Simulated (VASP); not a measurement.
# NiTe2 (Melonite) with PBEsol + U: from relaxation to properties, part 6 of 11

What structure and properties does PBEsol + U give NiTe2 (Melonite), and how near are they to the measured ones? The start is a cell from a database of measured crystal structures.

VASP 6.6.1, plane waves and PAW; the level of theory is named at each step.

Still holding for the runs below: This run allows spin, but its moments start at zero, where symmetry between the spins tends to hold them, although Ni can carry a moment. The k-mesh is coarse for a metal. A U on the itinerant d states of such a compound is hard to justify; it moves the bands at the Fermi level.

So far. Step 6 (The orders side by side): All patterns lost their moments. Runs that ended non-magnetic differ by up to 9.0 meV an atom among themselves, which is the error from the unlike meshes of the cells. The session goes on with moments started at or near zero. Step 7 (Relaxing cell and atoms (PBEsol + U)): It ends with a largest force of 0.005 eV/Å and a pressure of 0.06 GPa. The relaxed cell has a = 3.793, c = 5.103 Å (conventional setting).

The database entry behind the starting cell differs from later determinations by our own check (c about 0.7 % long), so it need not match the best structure at ambient conditions.

### 8. Second relaxation

Level of this step: PBEsol, DFT+U (Ni d 5 eV), zero-moment start; plane waves and PAW (Ni, Te) (VASP).

The basis stayed that of the start cell while the cell moved. A rerun from the cell reached resets it; the error of the finite cutoff stays.

Contents of INCAR:

```
SYSTEM = NiTe2
PREC = Accurate
ENCUT = 400
EDIFF = 1E-06
NELM = 100
ISMEAR = 0
SIGMA = 0.05
LREAL = .FALSE.
ALGO = Normal
GGA = PS
NBANDS = 18
ISPIN = 2
MAGMOM = 0 -0 -0
LDAU = .TRUE.
LDAUTYPE = 2
LDAUL = 2 -1
LDAUU = 5 0
LDAUJ = 0 0
LDAUPRINT = 1
LASPH = .TRUE.
LMAXMIX = 4
LORBIT = 11
LWAVE = .FALSE.
LCHARG = .FALSE.
KPAR = 8
IBRION = 2
NSW = 60
ISIF = 3
EDIFFG = -0.01
```

Contents of POSCAR:

```
NiTe2
1.0
    3.7928926514      0.0000000000      0.0000000000
   -1.8964463257      3.2847413899      0.0000000000
    0.0000000000      0.0000000000      5.1025420495
Ni Te
1 2
Direct
    0.0000000000      0.0000000000      0.0000000000
    0.3333333333      0.6666666667      0.2531466248
    0.6666666667      0.3333333333      0.7468533752
```

Contents of KPOINTS:

```
Automatic mesh
0
Gamma
8 8 5
0 0 0
```

Potentials, in the order of the species: Ni and Te (PBE family, release 64).

Run with:

```sh
$ mpirun -np 8 vasp_std
```

Log:

```text
[... set-up lines as in an earlier step ...]
 entering main loop
       N       E                     dE             d eps       ncg     rms          rms(c)
DAV:   1     0.103672595916E+03    0.10367E+03   -0.79135E+03  2912   0.936E+02
DAV:   2    -0.464232595140E+01   -0.10831E+03   -0.10427E+03  3032   0.210E+02
DAV:   3    -0.111998478731E+02   -0.65575E+01   -0.64659E+01  3508   0.616E+01
DAV:   4    -0.113245215268E+02   -0.12467E+00   -0.12446E+00  3618   0.800E+00
DAV:   5    -0.113270208989E+02   -0.24994E-02   -0.24993E-02  3532   0.112E+00    0.126E+01
DAV:   6    -0.113707739730E+02   -0.43753E-01   -0.30644E+00  3120   0.332E+01    0.856E+00
DAV:   7    -0.112407025808E+02    0.13007E+00   -0.30210E+00  3622   0.387E+01    0.648E+00
DAV:   8    -0.110492952594E+02    0.19141E+00   -0.11083E+00  3120   0.194E+01    0.129E+00
DAV:   9    -0.110533563130E+02   -0.40611E-02   -0.56955E-02  3224   0.280E+00    0.355E-01
DAV:  10    -0.110534049996E+02   -0.48687E-04   -0.31835E-03  3964   0.621E-01    0.144E-01
DAV:  11    -0.110535279665E+02   -0.12297E-03   -0.82471E-04  4000   0.319E-01    0.652E-02
DAV:  12    -0.110535021224E+02    0.25844E-04   -0.12852E-04  3458   0.168E-01    0.342E-02
DAV:  13    -0.110535133884E+02   -0.11266E-04   -0.18672E-05  4432   0.550E-02    0.131E-02
DAV:  14    -0.110535153993E+02   -0.20109E-05   -0.37128E-06  2370   0.225E-02    0.459E-03
DAV:  15    -0.110535157527E+02   -0.35338E-06   -0.94954E-07  1854   0.846E-03
   1 F= -.11053516E+02 E0= -.11052602E+02  d E =-.110535E+02  mag=     0.0001
 curvature:   0.00 expect dE= 0.000E+00 dE for cont linesearch  0.000E+00
 trial: gam= 0.00000 g(F)=  0.279E-05 g(S)=  0.192E-03 ort = 0.000E+00 (trialstep = 0.100E+01)
 search vector abs. value=  0.195E-03
 bond charge predicted
       N       E                     dE             d eps       ncg     rms          rms(c)
DAV:   1    -0.110562206983E+02   -0.27053E-02   -0.29855E-02  3214   0.272E+00    0.508E-01
DAV:   2    -0.110648705171E+02   -0.86498E-02   -0.93166E-02  3206   0.581E+00    0.974E-01
DAV:   3    -0.110535638169E+02    0.11307E-01   -0.45781E-02  3202   0.423E+00    0.830E-02
DAV:   4    -0.110535101997E+02    0.53617E-04   -0.72524E-04  2990   0.157E-01    0.409E-02
DAV:   5    -0.110534949072E+02    0.15293E-04   -0.65586E-05  3580   0.139E-01    0.156E-02
DAV:   6    -0.110534952072E+02   -0.30008E-06   -0.53543E-06  3038   0.219E-02
   2 F= -.11053495E+02 E0= -.11052581E+02  d E =0.205454E-04  mag=     0.0001
[...]
3 F= -.11053544E+02 E0= -.11052631E+02  d E =-.283431E-04  mag=     0.0001
 curvature:  -0.25 expect dE=-0.869E-05 dE for cont linesearch -0.168E-05
 ZBRENT: interpolating
 opt :   0.3419  next Energy=   -11.053545 (dE=-0.295E-04)
 bond charge predicted
       N       E                     dE             d eps       ncg     rms          rms(c)
DAV:   1    -0.110535541936E+02   -0.10139E-04   -0.11734E-04  3220   0.170E-01    0.320E-02
DAV:   2    -0.110535884890E+02   -0.34295E-04   -0.37087E-04  3206   0.368E-01    0.616E-02
DAV:   3    -0.110535434596E+02    0.45029E-04   -0.18808E-04  3206   0.265E-01    0.542E-03
DAV:   4    -0.110535431969E+02    0.26268E-06   -0.28316E-06  2870   0.997E-03
   4 F= -.11053543E+02 E0= -.11052630E+02  d E =-.274442E-04  mag=     0.0001
 curvature:  -0.17 expect dE=-0.439E-05 dE for cont linesearch -0.420E-06
 trial: gam= 0.00000 g(F)=  0.893E-05 g(S)=  0.168E-04 ort =-0.219E-04 (trialstep = 0.868E+00)
 search vector abs. value=  0.257E-04
 reached required accuracy - stopping structural energy minimisation
```

It took 60 s on 8 MPI ranks of AMD EPYC 7R43, shared host; peak memory 1.7 GiB; 6.3 min of CPU time.

Parts of OUTCAR (step 8):

```text
   ENCUT  =  400.0 eV  29.40 Ry    5.42 a.u.   6.19  6.19  8.32*2*pi/ulx,y,z

   NELECT =      22.0000    total number of electrons

atom =   1  type =  1  l = 2

 onsite density matrix

spin component  1

  0.8810  0.0000  0.0000  0.0691 -0.0000
  0.0000  0.8345 -0.0000 -0.0000  0.0691
  0.0000 -0.0000  0.9261  0.0000 -0.0000
  0.0691 -0.0000  0.0000  0.8345 -0.0000
 -0.0000  0.0691 -0.0000 -0.0000  0.8810

spin component  2

 occupancies and eigenvectors

  o =  0.7848  v =  0.0000  0.0000  0.0000  0.0000  0.0000  0.0000 -0.8121  0.0000  0.0000  0.5835      0.0000  0.0000  0.0000  0.0000  0.0000  0.0000  0.0000  0.0000  0.0000  0.0000
  o =  0.7848  v =  0.0000  0.0000  0.0000  0.0000  0.0000 -0.5835  0.0000  0.0000  0.8121 -0.0000      0.0000  0.0000  0.0000  0.0000  0.0000  0.0000  0.0000  0.0000  0.0000  0.0000
  o =  0.7848  v = -0.0000  0.8121 -0.0000  0.0000 -0.5835  0.0000  0.0000  0.0000  0.0000  0.0000      0.0000  0.0000  0.0000  0.0000  0.0000  0.0000  0.0000  0.0000  0.0000  0.0000
  o =  0.7848  v =  0.5835  0.0000 -0.0000 -0.8121 -0.0000  0.0000  0.0000  0.0000  0.0000  0.0000      0.0000  0.0000  0.0000  0.0000  0.0000  0.0000  0.0000  0.0000  0.0000  0.0000
  o =  0.9261  v =  0.0000  0.0000  0.0000  0.0000  0.0000  0.0000 -0.0000 -1.0000  0.0000 -0.0000      0.0000  0.0000  0.0000  0.0000  0.0000  0.0000  0.0000  0.0000  0.0000  0.0000
  o =  0.9261  v = -0.0000  0.0000  1.0000 -0.0000  0.0000  0.0000  0.0000  0.0000  0.0000  0.0000      0.0000  0.0000  0.0000  0.0000  0.0000  0.0000  0.0000  0.0000  0.0000  0.0000
  o =  0.9307  v =  0.0000  0.0000  0.0000  0.0000  0.0000  0.0000  0.5835 -0.0000  0.0000  0.8121      0.0000  0.0000  0.0000  0.0000  0.0000  0.0000  0.0000  0.0000  0.0000  0.0000
  o =  0.9307  v =  0.0000  0.0000  0.0000  0.0000  0.0000 -0.8121  0.0000 -0.0000 -0.5835  0.0000      0.0000  0.0000  0.0000  0.0000  0.0000  0.0000  0.0000  0.0000  0.0000  0.0000
  o =  0.9307  v = -0.0000 -0.5835  0.0000 -0.0000 -0.8121  0.0000  0.0000  0.0000  0.0000  0.0000      0.0000  0.0000  0.0000  0.0000  0.0000  0.0000  0.0000  0.0000  0.0000  0.0000
  o =  0.9307  v =  0.8121 -0.0000  0.0000  0.5835 -0.0000  0.0000  0.0000  0.0000  0.0000  0.0000      0.0000  0.0000  0.0000  0.0000  0.0000  0.0000  0.0000  0.0000  0.0000  0.0000

 E-fermi :   8.8172

 spin component 1
 k-point     1 :       0.0000    0.0000    0.0000
  band No.  band energies     occupation
    ...
      4       4.6657      1.00000
      5       4.6657      1.00000
      6       5.8199      1.00000
      7       5.8199      1.00000
      8       6.3166      1.00000
      9       9.3250      0.00000
     10       9.3250      0.00000
     11       9.6946      0.00000
     12       9.6946      0.00000
     13      11.6129      0.00000
    ...

 k-point     2 :       0.1250    0.0000    0.0000
  band No.  band energies     occupation
    ...
      6       5.7623      1.00000
      7       5.7820      1.00000
      8       6.2601      1.00000
      9       7.7272      1.00000
     10       8.3592      1.00000
     11       9.4201      0.00000
     12      10.4721      0.00000
     13      11.3134      0.00000
     14      13.3486      0.00000
     15      14.6598      0.00000
    ...

  Total        0.0222999      0.0222999     -0.0069305      0.0000000      0.0000000      0.0000000
  in kB        0.5625921      0.5625921     -0.1748467      0.0000000      0.0000000      0.0000000
  external PRESSURE =       0.3167792 kB  Pullay stress =       0.0000000 kB

 POSITION                                       TOTAL-FORCE (eV/Angst)
 -----------------------------------------------------------------------------------
      0.00000      0.00000      0.00000        -0.000000      0.000000      0.000000
     -0.00000      2.18922      1.29119         0.000000      0.000000      0.009622
      1.89592      1.09461      3.80902        -0.000000     -0.000000     -0.009622
 -----------------------------------------------------------------------------------
    total drift:                               -0.000000      0.000000     -0.000000

  FREE ENERGIE OF THE ION-ELECTRON SYSTEM (eV)
  ---------------------------------------------------
  free  energy   TOTEN  =       -11.0535431969 eV

  energy  without entropy=      -11.0517166194  energy(sigma->0) =      -11.05262991

 magnetization (x)
# of ion       s       p       d       tot
------------------------------------------
    1        0.000  -0.000   0.000   0.000
    2        0.000  -0.000   0.000  -0.000
    3        0.000  -0.000   0.000  -0.000
--------------------------------------------------
tot          0.000  -0.000   0.000   0.000

[... 4 parts as in an earlier step ...]

[... 18 further parts left out ...]
```

CONTCAR:

```
NiTe2
   1.00000000000000
     3.7918420587778461    0.0000000000000000    0.0000000000000000
    -1.8959210293889230    3.2838315500002198    0.0000000000000000
     0.0000000000000000    0.0000000000000000    5.1002143522624630
  Ni              Te
     1     2
Direct
     0.0000000000000000    0.0000000000000000    0.0000000000000000
     0.3333333332999970    0.6666666667000030    0.2531639661240611
     0.6666666667000030    0.3333333332999970    0.7468360338759389
```

Little changed from the start: no atom moved by 0.005 Å and no cell edge by 0.1 %.

This step gave:

| Item | Value |
| --- | --- |
| free energy (TOTEN) | -11.05 eV |
| energy at zero smearing | -11.05 eV |
| Fermi energy | 8.817 eV |
| pressure | 0.03168 GPa |
| SCF cycles over all ionic steps | 31 |

It ends with a largest force of 0.010 eV/Å and a pressure of 0.03 GPa. The volume moved by only 0.10 %, so the volume is settled.

(Continued in part 7 of 11.)

[Lines on the potential files, build, host, timing and source positions are cut from VASP's logs without a mark.]

[Logs are printed without paths, hosts, clocks, repeated set-up lines and the standing remarks that a program may print on its own settings, such as how far it seeks lower states.]

[Hosts, paths, dates, database ids (printed as entryN), source tags and the programs' standing remarks are cut or masked in the printed files.]

[A measured line is paired with the nearest computed mode of its activity, which favours agreement.]

[In band tables of VASP the shares of atoms and orbitals are scaled to a sum of 1 inside the atoms' spheres.]
